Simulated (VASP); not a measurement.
Here is the system:

```xyz
2
Lattice="0.0000 2.0700 2.0700 2.0700 0.0000 2.0700 2.0700 2.0700 0.0000" Properties=species:S:1:pos:R:3 pbc="T T T"
V      0.0000     0.0000     0.0000
N      2.0700     2.0700     2.0700
```

The numbers are results of PBE GGA + U (Dudarev), VASP's PBE PAW potentials (set 64) (plane waves; VASP), not measurements. Settings: 520 eV cut-off, 14×14×14 Γ-centred mesh, first-order Methfessel-Paxton smearing of 0.10 eV, potentials V_sv N, U − J: V 1.00 eV.

Problem. Give the stress tensor in GPa (positive for a compressed cell).

Solution. 
```
-1.97   0.00   0.00
 0.00  -1.97   0.00
 0.00   0.00  -1.97
```
The pressure is its mean diagonal, -1.97 GPa.

The compound is VN in the rock salt structure, which distorts at low temperature. The cell was not relaxed at this level. The run is one of a series of settings (LDAU = .TRUE., LDAUJ = 0 0, LDAUL = 2 -1, LDAUTYPE = 2, LDAUU = 1.0 0 against the base run), some of them coarse on purpose. The run is not spin-polarised, so no magnetic state was tried. VASP warned that the highest band is occupied, so more bands are needed.
